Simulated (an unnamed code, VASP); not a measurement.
# Cross-check of GaN between VASP and the unnamed code, part 2 of 2

One calculation is typed for both programs; each brings its own data sets. How far apart do they land? Of the first pair: The structure shown is the start of the unnamed-code relaxation below; VASP solves that cell, so the two are compared at the walk's first step.

VASP 6.6.1 and the unnamed code.

So far: The structure; the unnamed code: relaxation, r2SCAN; VASP: single point, r2SCAN, start cell, pair 1.

### Step 3. VASP: single point, r2SCAN, start cell, pair 1 (continued)

Level of this step: r2SCAN; plane waves and PAW (Ga_d, N) (VASP).

Numbers of over 12 decimals in the logs are rounded to 6 here.

OUTCAR, selected parts (step 3):

```text
ion  position               nearest neighbor table
   1  0.333  0.667  0.000-   4 1.95   4 1.95   4 1.95   3 1.99
   2  0.667  0.333  0.500-   3 1.95   3 1.95   3 1.95   4 1.99
   3  0.333  0.667  0.377-   2 1.95   2 1.95   2 1.95   1 1.99
   4  0.667  0.333  0.877-   1 1.95   1 1.95   1 1.95   2 1.99

  LATTYP: Found a hexagonal cell.
 ALAT       =     3.1750000000
 C/A-ratio  =     1.6665388976

 Subroutine GETGRP returns: Found 12 space group operations
 (whereof  6 operations were pure point group operations)

The static configuration has the point symmetry C_3v.
 The point group associated with its full space group is C_6v.

 Found     30 irreducible k-points:

   k-points           NKPTS =     30   k-points in BZ     NKDIM =     30   number of bands    NBANDS=     24

   dimension x,y,z NGX =    28 NGY =   28 NGZ =   42
   dimension x,y,z NGXF=    56 NGYF=   56 NGZF=   84

   ENCUT  =  580.0 eV  42.63 Ry    6.53 a.u.   6.23  6.23 10.39*2*pi/ulx,y,z

   NELECT =      36.0000    total number of electrons

 k-points in reciprocal lattice and weights: Automatic mesh
   0.00000000  0.00000000  0.00000000       0.004
   0.12500000  0.00000000  0.00000000       0.023
   0.25000000  0.00000000  0.00000000       0.023
   0.37500000  0.00000000  0.00000000       0.023
   0.50000000  0.00000000  0.00000000       0.012
   0.12500000  0.12500000  0.00000000       0.023
   0.25000000  0.12500000  0.00000000       0.047
   0.37500000  0.12500000  0.00000000       0.047
   0.25000000  0.25000000  0.00000000       0.023
[...]
0.25000000  0.25000000  0.50000000       0.023
   0.37500000  0.25000000  0.50000000       0.023

 average (electrostatic) potential at core
       1 -68.4091       2 -68.4091       3 -65.0598       4 -65.0597

 E-fermi :   6.0441

 k-point     1 :       0.0000    0.0000    0.0000
  band No.  band energies     occupation
    ...
     14       3.9958      2.00000
     15       3.9959      2.00000
     16       4.8474      2.00000
     17       4.9610      2.00000
     18       4.9610      2.00000
     19       7.1271      0.00000
     20       9.8609      0.00000
     21      14.6351      0.00000
     22      15.6401      0.00000
     23      15.6401      0.00000
    ...

 k-point     2 :       0.1250    0.0000    0.0000
  band No.  band energies     occupation
    ...
     14       2.9241      2.00000
     15       3.6813      2.00000
     16       3.7836      2.00000
     17       4.7056      2.00000
     18       4.8090      2.00000
     19       8.1675      0.00000
     20      10.7376      0.00000
     21      14.1357      0.00000
     22      14.7580      0.00000
     23      16.0236      0.00000
    ...

 k-point     3 :       0.2500    0.0000    0.0000
  band No.  band energies     occupation
    ...
     14       0.9597      2.00000
     15       1.9993      2.00000
     16       3.0268      2.00000
     17       4.2273      2.00000
     18       4.4241      2.00000
     19       9.5372      0.00000
     20      11.5693      0.00000
     21      12.7493      0.00000
     22      14.1486      0.00000
     23      15.6145      0.00000
    ...

  Total        0.3683016      0.3683017     -2.1580641      0.0000000      0.0000000      0.0000000
  in kB       12.7742926     12.7742958    -74.8509969      0.0000000      0.0000000      0.0000000
  external PRESSURE =     -16.4341362 kB  Pullay stress =       0.0000000 kB

  energy-cutoff  :      580.00
  volume of cell :       46.19
      direct lattice vectors                 reciprocal lattice vectors
     3.175000000  0.000000000  0.000000000     0.314960630  0.181842582  0.000000000
    -1.587500000  2.749631000  0.000000000     0.000000000  0.363685164  0.000000000
     0.000000000  0.000000000  5.291261000     0.000000000  0.000000000  0.188990866

 POSITION                                       TOTAL-FORCE (eV/Angst)
 -----------------------------------------------------------------------------------
      0.00000      1.83309      0.00000        -0.000000      0.000000      0.200059
      1.58750      0.91654      2.64563         0.000000     -0.000000      0.200059
      0.00000      1.83309      1.99481        -0.000000      0.000000     -0.200059
      1.58750      0.91654      4.64044         0.000000      0.000000     -0.200059
 -----------------------------------------------------------------------------------
    total drift:                                0.000001     -0.000263     -0.053928

  FREE ENERGIE OF THE ION-ELECTRON SYSTEM (eV)
  ---------------------------------------------------
  free  energy   TOTEN  =       -43.8002656092 eV

  energy  without entropy=      -43.8002656092  energy(sigma->0) =      -43.80026561

 total charge
# of ion       s       p       d       tot
------------------------------------------
    1        0.753   0.865  10.185  11.803
    2        0.753   0.865  10.185  11.803
    3        1.230   2.538   0.000   3.767
    4        1.230   2.538   0.000   3.767
--------------------------------------------------
tot          3.965   6.806  20.370  31.141

[... 3 further parts left out ...]
```

The run ends at a pressure of -1.64 GPa, with forces up to 0.20 eV/Å.

### Step 4. Side by side

Known differences besides the potentials themselves: VASP keeps PBE cores, the unnamed code makes them for the functional; fixed occupations in the unnamed code, narrow Gaussian smearing in VASP; the cutoff is 500 eV in the unnamed code and 580 eV in VASP. Total energies have different zeros and are not compared.

Forces (eV/Å; atoms numbered as in POSCAR):

| atom | unnamed code x, y, z | VASP x, y, z |
| --- | --- | --- |
| Ga1 | 0.000, 0.000, 0.197 | 0.000, 0.000, 0.200 |
| Ga2 | 0.000, 0.000, 0.197 | 0.000, 0.000, 0.200 |
| N3 | 0.000, 0.000, -0.197 | 0.000, 0.000, -0.200 |
| N4 | 0.000, 0.000, -0.197 | 0.000, 0.000, -0.200 |

The forces differ by 1.9 meV/Å r.m.s., which is 1.6 % of the r.m.s. force of 0.116 eV/Å (both taken over all components).

### Step 5. The unnamed code: relaxation, r2SCAN

This run makes the geometry at which the two programs are then compared. The cell compared in this pair holds 45.31 Å³, against 46.19 Å³ for the pair before.

The structure compared here is the end of the unnamed-code relaxation.

This is the run of step 2 again, met here at its other cell.

### Step 6. VASP: single point, r2SCAN, cell relaxed in part, pair 2

The same cell, functional and mesh now go to VASP, with its own data sets.

The input, INCAR:

```
SYSTEM = GaN
PREC = Accurate
ENCUT = 660
EDIFF = 1E-06
NELM = 120
ISMEAR = 0
SIGMA = 0.01
LREAL = .FALSE.
ALGO = Normal
METAGGA = R2SCAN
LASPH = .TRUE.
NBANDS = 24
LORBIT = 11
LWAVE = .FALSE.
LCHARG = .FALSE.
ISIF = 2
GGA_COMPAT = .FALSE.
EFERMI = MIDGAP
LMIXTAU = .TRUE.
KPAR = 2
```

The input, POSCAR:

```
GaN
1.0
    3.1750000000      0.0000000000      0.0000000000
   -1.5875000000      2.7496306570      0.0000000000
    0.0000000000      0.0000000000      5.1897842279
Ga N
2 2
Direct
    0.3333333333      0.6666666667      0.0004231752
    0.6666666667      0.3333333333      0.5004231752
    0.3333333333      0.6666666667      0.3765768248
    0.6666666667      0.3333333333      0.8765768248
```

The input, KPOINTS:

```
Automatic mesh
0
Gamma
8 8 4
0 0 0
```

PAW data sets: Ga_d and N (PBE family, release 64).

Command:

```bash
$ mpirun -np 2 vasp_std
```

Output:

```text
[banner, memory and clock lines left out]
running    2 mpi-ranks, on    1 nodes
[...]
[... a notice as in an earlier step ...]

 LDA part: xc-table for (None), standard interpolation
 POSCAR, INCAR and KPOINTS ok, starting setup
[...]
entering main loop
       N       E                     dE             d eps       ncg     rms          rms(c)
DAV:   1     0.291813762170E+03    0.29181E+03   -0.21376E+04  1520   0.334E+03
DAV:   2    -0.130542155676E+02   -0.30487E+03   -0.29075E+03  1584   0.602E+02
DAV:   3    -0.522937275386E+02   -0.39240E+02   -0.38880E+02  1736   0.168E+02
DAV:   4    -0.536450599538E+02   -0.13513E+01   -0.13482E+01  1800   0.348E+01
[...]
DAV:  20    -0.438195194889E+02   -0.11909E-05   -0.75373E-06  1568   0.427E-02    0.105E-02
DAV:  21    -0.438195207469E+02   -0.12581E-05   -0.10245E-06  1000   0.101E-02    0.101E-02
DAV:  22    -0.438195203354E+02    0.41152E-06   -0.90828E-07   832   0.152E-02
   1 F= -.43819520E+02 E0= -.43819520E+02  d E =0.000000E+00
```

From OUTCAR (step 6):

```text
  Total        0.6404005      0.6404005      0.3181219      0.0000000     -0.0000000     -0.0000000
  in kB       22.6461761     22.6461761     11.2495907      0.0000000     -0.0000000     -0.0000000
  external PRESSURE =      18.8473143 kB  Pullay stress =       0.0000000 kB

 POSITION                                       TOTAL-FORCE (eV/Angst)
 -----------------------------------------------------------------------------------
     -0.00000      1.83309      0.00220         0.000000      0.000000      0.007915
      1.58750      0.91654      2.59709        -0.000000     -0.000000      0.007915
     -0.00000      1.83309      1.95435         0.000000      0.000000     -0.007915
      1.58750      0.91654      4.54924         0.000000     -0.000000     -0.007915
 -----------------------------------------------------------------------------------
    total drift:                                0.000000      0.000001      0.024363

  FREE ENERGIE OF THE ION-ELECTRON SYSTEM (eV)
  ---------------------------------------------------
  free  energy   TOTEN  =       -43.8195203354 eV

  energy  without entropy=      -43.8195203354  energy(sigma->0) =      -43.81952034

[... 1 part as in an earlier step ...]

[... 2 further parts left out ...]
[key lines of the parts left out:]
E-fermi :   6.3304
```

The run ends at a pressure of 1.88 GPa, with forces up to 0.0079 eV/Å.

### Step 7. Side by side

What differs besides the data sets and the points named for the pairs above, as far as they apply: the cutoff is 500 eV in the unnamed code and 660 eV in VASP; the unnamed code's pressure holds a Pulay correction, VASP's none. Total energies have different zeros and are not compared.

Compared:

| quantity | unnamed code | VASP | difference |
| --- | --- | --- | --- |
| pressure (GPa) | 0.77 | 1.88 | -1.11 |
| gap on the k mesh (eV) | 2.364 | 2.356 | +0.008 |

The largest component of a force difference here is 8 meV/Å. A gap on the mesh is an upper bound, since the band edges may lie between its points.

### Step 8. What came out

```yaml
r_m_s_force_difference_single_point_r2scan_start_cell_pair_1: 1.9 meV/Å
difference_in_pressure_single_point_r2scan_cell_relaxed_in_part_pair_2: -1.1 GPa
```

What this shows: The difference in pressure is -1.1 GPa (single point, r2SCAN, cell relaxed in part, pair 2), beyond the 1 GPa picked in this series as the mark of a large difference. What causes the difference of the single point, r2SCAN, cell relaxed in part, pair 2 pair stays open here. How closely two codes agree says nothing of how well the functional describes the real material.

[Lines on the potential files, build, host, timing and source positions are cut from VASP's logs without a mark.]

[Logs are printed without paths, hosts, clocks, repeated set-up lines and the standing remarks that a program may print on its own settings, such as how far it seeks lower states.]

[Hosts, paths, dates, database ids (printed as entryN), source tags and the programs' standing remarks are cut or masked in the printed files.]

[VASP runs that did not converge can be left out without a line of their own.]
